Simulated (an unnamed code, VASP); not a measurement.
# Al6Ge8O25 (glassy 73GeO2-27Al2O3 (mol %)) in two plane-wave programs, part 2 of 2

One calculation is typed for both programs; each brings its own data sets. How far apart do they land? Of the first pair: The structure shown is the start of the unnamed-code relaxation below; VASP solves that cell, so the two are compared at the walk's first step.

VASP 6.6.1 and the unnamed code.

So far. Step 3 (VASP: single point, PBE, start cell, pair 1): The run ends at a pressure of 8.47 GPa, with forces up to 4.2 eV/Å.

### Step 4. Side by side

Known differences besides the potentials themselves: fixed occupations in the unnamed code, narrow Gaussian smearing in VASP; the cutoff is 420 eV in the unnamed code and 520 eV in VASP (PREC = Accurate, projectors in real space). Total energies have different zeros and are not compared.

Forces on 9 of the 117 atoms, those with the largest forces and the largest differences (eV/Å; atoms numbered as in POSCAR):

```
atom         unnamed x, y, z            VASP x, y, z
Ge13    3.042, -1.135, 1.536    2.996, -1.133, 1.514
Al28   -1.342, 3.272, -0.750   -1.352, 3.252, -0.726
 O57    1.821, -2.593, 1.037    1.841, -2.624, 1.045
 O68   -2.389, -0.323, 0.257   -2.470, -0.268, 0.215
 O71  -0.823, -0.688, -1.892  -0.723, -0.637, -1.943
 O75  -1.230, -3.074, -1.868  -1.277, -3.129, -1.881
 O76    -2.647, 1.328, 0.511    -2.739, 1.426, 0.522
 O84   -3.210, 2.200, -1.861   -3.130, 2.171, -1.820
 O88    -2.866, 1.493, 0.673    -2.804, 1.474, 0.660
```

The forces differ by 31 meV/Å r.m.s., which is 2.8 % of the r.m.s. force of 1.117 eV/Å (both taken over all components).

### Step 5. The unnamed code: relaxation, PBE

This run makes the geometry at which the two programs are then compared.

The structure compared here is the end of the unnamed-code relaxation.

This is the run of step 2 again, met here at its other cell.

### Step 6. VASP: single point, PBE, relaxed atoms in a fixed cell, pair 2

The same cell, functional and mesh now go to VASP, with its own data sets.

Contents of INCAR:

```
SYSTEM = Al6Ge8O25
PREC = Accurate
ENCUT = 520
EDIFF = 1E-06
NELM = 120
ISMEAR = 0
SIGMA = 0.01
LREAL = Auto
ALGO = Normal
GGA = PE
NBANDS = 512
LORBIT = 11
LWAVE = .FALSE.
LCHARG = .FALSE.
ISIF = 2
LASPH = .TRUE.
GGA_COMPAT = .FALSE.
EFERMI = MIDGAP
NCORE = 4
```

Contents of POSCAR:

```
Al6Ge8O25
1.0
   11.7522500000      0.0000000000      0.0000000000
    0.0000000000     11.7522500000      0.0000000000
    0.0000000000      0.0000000000     11.7522500000
Ge Al O
24 18 75
Direct
    0.3724400000      0.3702600000      0.5128000000
    0.0434000000      0.2726500000      0.3458000000
    0.3203600000      0.9222300000      0.7492800000
    0.3268600000      0.2025800000      0.7376900000
    0.5623500000      0.6600500000      0.7114000000
    0.2682400000      0.8121800000      0.5123900000
    0.6760500000      0.9113300000      0.7095700000
    0.8856900000      0.1812800000      0.1258700000
    0.6320100000      0.4983800000      0.5107300000
    0.9288300000      0.9147000000      0.1916000000
    0.6485100000      0.1802100000      0.2727600000
    0.4433400000      0.5457600000      0.1002400000
    0.2810500000      0.5929500000      0.6521700000
    0.6587500000      0.7325800000      0.3558400000
    0.2266300000      0.5742600000      0.9314500000
    0.9724600000      0.1070200000      0.6397700000
    0.7102200000      0.7856900000      0.0894000000
    0.9426300000      0.5277400000      0.7060100000
    0.9086900000      0.6612000000      0.4524000000
    0.5884900000      0.2676000000      0.7655000000
    0.8898200000      0.9494700000      0.8507600000
    0.6272900000      0.4986500000      0.9064900000
    0.7038900000      0.1337400000      0.5506600000
    0.0217300000      0.9072200000      0.4452600000
    0.4715100000      0.1001800000      0.1088900000
    0.0930400000      0.3315600000      0.7152400000
    0.4873600000      0.9604000000      0.3342200000
    0.3684200000      0.7455300000      0.2635900000
    0.8543700000      0.3283400000      0.8690300000
    0.5155200000      0.9483100000      0.9431600000
[... 81 atom lines left out ...]
    0.7439400000      0.4045100000      0.4842500000
    0.4538400000      0.6368900000      0.2126600000
    0.5920200000      0.7989000000      0.6646700000
    0.3643400000      0.5995400000      0.9829800000
    0.3562400000      0.4338600000      0.1670700000
    0.0681700000      0.4645900000      0.6548900000
```

Contents of KPOINTS:

```
Automatic mesh
0
Gamma
1 1 1
0 0 0
```

PAW data sets: Ge_d, Al and O (PBE family, release 64).

Command:

```bash
> mpirun -np 16 vasp_gam
```

Numbers of over 12 decimals in the logs are rounded to 6 here.

Log:

```text
[... set-up lines as in an earlier step ...]
 entering main loop
       N       E                     dE             d eps       ncg     rms          rms(c)
DAV:   1     0.268008314482E+05    0.26801E+05   -0.26749E+05  1304   0.383E+03
DAV:   2     0.559318524711E+04   -0.21208E+05   -0.20063E+05  1032   0.108E+03
DAV:   3    -0.945036016931E+02   -0.56877E+04   -0.52832E+04  1136   0.370E+02
DAV:   4    -0.870140425885E+03   -0.77564E+03   -0.75908E+03  1208   0.156E+02
[...]
DAV:  18    -0.783124443898E+03    0.23627E-05   -0.37795E-05  1448   0.197E-02    0.837E-03
DAV:  19    -0.783124444209E+03   -0.31093E-06   -0.15661E-05  1384   0.106E-02    0.574E-03
DAV:  20    -0.783124443696E+03    0.51329E-06   -0.21358E-06   840   0.968E-03
   1 F= -.78312444E+03 E0= -.78312444E+03  d E =0.000000E+00
```

Parts of OUTCAR (step 6):

```text
  FREE ENERGIE OF THE ION-ELECTRON SYSTEM (eV)
  ---------------------------------------------------
  free  energy   TOTEN  =      -783.1244436956 eV

  energy  without entropy=     -783.1244436956  energy(sigma->0) =     -783.12444370

[... 1 part as in an earlier step ...]

[... 1 further part left out ...]
[key lines of the parts left out:]
E-fermi :   2.6777
```

The run ends at a pressure of 0.39 GPa, with forces up to 0.077 eV/Å.

### Step 7. Side by side

The two programs side by side:

```
              quantity  unnamed  VASP  difference
gap on the k mesh (eV)   2.272  2.247      +0.024
```

Forces on 8 of the 117 atoms, those with the largest forces and the largest differences (eV/Å; atoms numbered as in POSCAR):

```
atom         unnamed x, y, z            VASP x, y, z
 Ge6   0.011, -0.009, -0.009   0.050, -0.043, -0.024
 Ge7   -0.003, 0.002, -0.005  -0.030, -0.029, -0.058
 Ge8     0.027, 0.006, 0.001   -0.018, 0.055, -0.012
Ge20    0.006, 0.030, -0.010   -0.028, 0.052, -0.025
Ge21   0.004, -0.011, -0.010    0.038, -0.049, 0.034
Ge23   -0.017, 0.008, -0.008  -0.027, -0.017, -0.067
 O68    -0.007, 0.002, 0.001   -0.043, 0.056, -0.031
O113  -0.008, -0.002, -0.013  -0.023, -0.031, -0.062
```

The forces differ by 21 meV/Å r.m.s., where the r.m.s. force is 0.008 eV/Å in the unnamed code and 0.022 eV/Å in VASP: the atoms lie near their places of rest in the unnamed code, so a percentage would say little (all taken over all components). A gap on the mesh is an upper bound, since the band edges may lie between its points.

### Step 8. Results

| Item | Value |
| --- | --- |
| r.m.s. force difference (single point, PBE, start cell, pair 1) | 2.8 % of the r.m.s. force |
| r.m.s. force difference (single point, PBE, relaxed atoms in a fixed cell, pair 2) | 21 meV/Å |

What this shows: The r.m.s. force difference is 21 meV/Å (single point, PBE, relaxed atoms in a fixed cell, pair 2), beyond the 12 meV/Å picked in this series as the mark of a large difference. What causes the difference of the single point, PBE, relaxed atoms in a fixed cell, pair 2 pair stays open here. How closely two codes agree says nothing of how well the functional describes the real material.

[Lines on the potential files, build, host, timing and source positions are cut from VASP's logs without a mark.]

[Logs are printed without paths, hosts, clocks, repeated set-up lines and the standing remarks that a program may print on its own settings, such as how far it seeks lower states.]

[Hosts, paths, dates, database ids (printed as entryN), source tags and the programs' standing remarks are cut or masked in the printed files.]

[VASP runs that did not converge can be left out without a line of their own.]
